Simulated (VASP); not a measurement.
Here is the system:

```
P
1.0
    3.70659     0.00000     0.00000
   -1.85329     3.21000     0.00000
    0.00000     0.00000    16.00000
P
2
Direct
  0.00000   0.00000   0.50000
  0.66667   0.33333   0.50000
```

Level of theory: PBEsol GGA, VASP's PBE PAW potentials (set 64) (plane waves; VASP). Settings: 400 eV cut-off, 7×7×1 Γ-centred mesh, Gaussian smearing of 0.050 eV, potentials P.

The cell holds a hypothetical flat honeycomb sheet of phosphorus in a wide vacuum. Symmetry keeps the sheet flat in the relaxation, though real phosphorene layers are buckled or puckered.

Question: The ions and cell shape at fixed volume are relaxed. Predict the relaxed structure.

Answer: 
```
P
1.0
    3.87429     0.00000     0.00000
   -1.93715     3.35524     0.00000
    0.00000     0.00000    14.64481
P
2
Direct
  0.00000   0.00000   0.50000
  0.66667   0.33333   0.50000
```

Question: How much energy does the relaxation gain?

Answer: The energy (σ→0) changes by -67.0 meV/atom, in 6 ionic steps.

Only the in-plane lattice constant is a property of the sheet. The change in c is vacuum that makes up for the sheet's change in area at fixed cell volume.
